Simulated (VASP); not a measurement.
VASP runs on Sb (space group Pm-3m) share one base input (PBEsol GGA, plane waves, VASP's PBE PAW potentials (set 64)) and change the settings named in each case.

### POSCAR
```
Sb
1
    3.1514820000     0.0000000000     0.0000000000
    0.0000000000     3.1514820000     0.0000000000
    0.0000000000     0.0000000000     3.1514820000
Sb
1
Direct
  0.0000000000   0.0000000000   0.0000000000
```

### KPOINTS
```
Regular mesh
0
G
  14 14 14
0 0 0
```

### INCAR
```
# general
SYSTEM  = Sb
PREC    = Accurate
ENCUT   = 300   # plane-wave cut-off (eV)
LREAL   = .FALSE.   # projection in real space or not
LASPH   = .TRUE.   # aspherical one-centre terms

# electronic loop
EDIFF   = 1E-6
NELM    = 100   # most electronic steps
ALGO    = Normal
LMAXMIX = 4   # l cut-off of mixed one-centre charges

# smearing
ISMEAR  = 0   # Gaussian
SIGMA   = 0.272

# functional
GGA     = PS

# ions
ISIF    = 2

# output
LWAVE   = .FALSE.
LCHARG  = .FALSE.
```

POTCAR, in this order: Sb (PBE.64 set). Program: vasp_std.

| change | E(σ→0) (eV/atom) | pressure (GPa) | −TS (eV) |
|---|---|---|---|
| base run | -4.4994 | -4.39 | -0.0201 |
| GGA removed, POTCAR Sb (LDA.64 set) | -4.7383 | ___ | ___ |
| GGA_COMPAT = .FALSE., LNONCOLLINEAR = .TRUE., LSORBIT = .TRUE., MAGMOM = 0.0 0.0 0.0, program vasp_ncl | -4.5684 | -4.21 | -0.0198 |
| KPOINTS 2×2×2 Γ-centred mesh | -6.4784 | -8.47 | 0.0000 |

Task: Fill in the missing entries.

Result: 
- GGA removed, POTCAR Sb (LDA.64 set), pressure (GPa): -5.37
- GGA removed, POTCAR Sb (LDA.64 set), −TS (eV): -0.0200

Energies of different potentials or functionals have different zeros. Unless said otherwise, spin-orbit coupling is left out, though it shifts the bands of the heavy elements here.

Left out are runs that ran out of time, are held back, or changed the cell or the kind of run, fixed moments of cells without a moment, rows past the twelfth, gaps on odd meshes, pressures of charged cells and columns that move by less than the noise.

The structure comes from a computed database's Sb entry (Pm-3m); how it stands against other phases isn't given here. The cell was not relaxed at this level, its lattice was scaled by up to 2.5 %.
